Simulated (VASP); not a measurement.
VASP runs on Tl (space group P6_3/mmc) share one base input (PBE GGA, plane waves, VASP's PBE PAW potentials (set 64)) and change the settings named in each case.

POSCAR:
```
Tl
1
    1.7165060000    -2.9730760000     0.0000000000
    1.7165060000     2.9730760000     0.0000000000
    0.0000000000     0.0000000000     5.4769440000
Tl
2
Direct
  0.3333330000   0.6666670000   0.2500000000
  0.6666670000   0.3333330000   0.7500000000
```

### KPOINTS
```
kpoints
0
Gamma
8 8 4
0 0 0
```

INCAR:
```
# general
SYSTEM   =  Tl
PREC     =  Accurate
ENCUT    =  300
LREAL    =  F
LASPH    =  T

# electronic loop
EDIFF    =  1E-6
NELM     =  100
ALGO     =  Normal
LMAXMIX  =  4

# smearing
ISMEAR   =  0
SIGMA    =  0.05

# functional
GGA      =  PE

# ions
ISIF     =  2

# output
LWAVE    =  F
LCHARG   =  F
```

POTCAR, in this order: Tl_d (PBE.64 set). Program: vasp_std.

```
change                                                                                                              E(σ→0) (eV/atom)  pressure (GPa)  −TS (eV)
------------------------------------------------------------------------------------------------------------------  ----------------  --------------  --------
base run                                                                                                                     -2.1349            4.26   -0.0041
GGA = PS                                                                                                                     -2.5787            0.92   -0.0042
GGA_COMPAT = .FALSE., LNONCOLLINEAR = .TRUE., LSORBIT = .TRUE., MAGMOM = 0.0 0.0 0.0 0.0 0.0 0.0, program vasp_ncl           -2.4476            3.66   -0.0019
KPOINTS 3×3×2 Γ-centred mesh                                                                                                 -1.8350            3.47   -0.0059
```
 Energies of different potentials or functionals have different zeros.  Unless said otherwise, spin-orbit coupling is left out, though it shifts the bands of the heavy elements here. At 300 eV the pressure can carry a Pulay error.

Left out are runs that ran out of time, are held back, or changed the cell or the kind of run, fixed moments of cells without a moment, rows past the twelfth, gaps on odd meshes, pressures of charged cells and columns that move by less than the noise.

The structure is a typed Tl crystal (P6_3/mmc). The cell was not relaxed at this level, its lattice was scaled by up to 2.5 %.
